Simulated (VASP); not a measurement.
The cell holds one Rb (bcc) (211) slab, with vacuum along c, ions free to move until forces fall under 0.03 eV/Å, no reconstruction beyond this cell, dipole correction on.

Here is the system:

```
Rb
1.0
    4.91243     0.00000     0.00000
    0.00000     8.02197     0.00000
    0.00000     0.00000    24.32240
Rb
4
Direct
  0.44356   0.75000   0.37530
  0.91500   0.25000   0.43930
  0.08500   0.75000   0.56070
  0.55644   0.25000   0.62470
```

Method: PBE GGA, VASP's PBE PAW potentials (set 64) (plane waves; VASP 6.6.1). Settings: 400 eV cut-off, 6×4×1 Γ-centred mesh, first-order Methfessel-Paxton smearing of 0.10 eV, potentials Rb_sv.

Slab and bulk use different k-meshes, so the surface energy is good to a few per cent at best.

Question: Predict its surface energy, work function, band gap (on the k-mesh).

Answer: 
```
Item                                                         Value
------------------------  ----------------------------------------
surface energy                                           0.09 J/m²
work function                                              2.22 eV
band gap (on the k-mesh)  none (metal, semimetal or under 0.01 eV)
```

The cell is a thin slab with vacuum, built from Rb (bcc): (211) face.
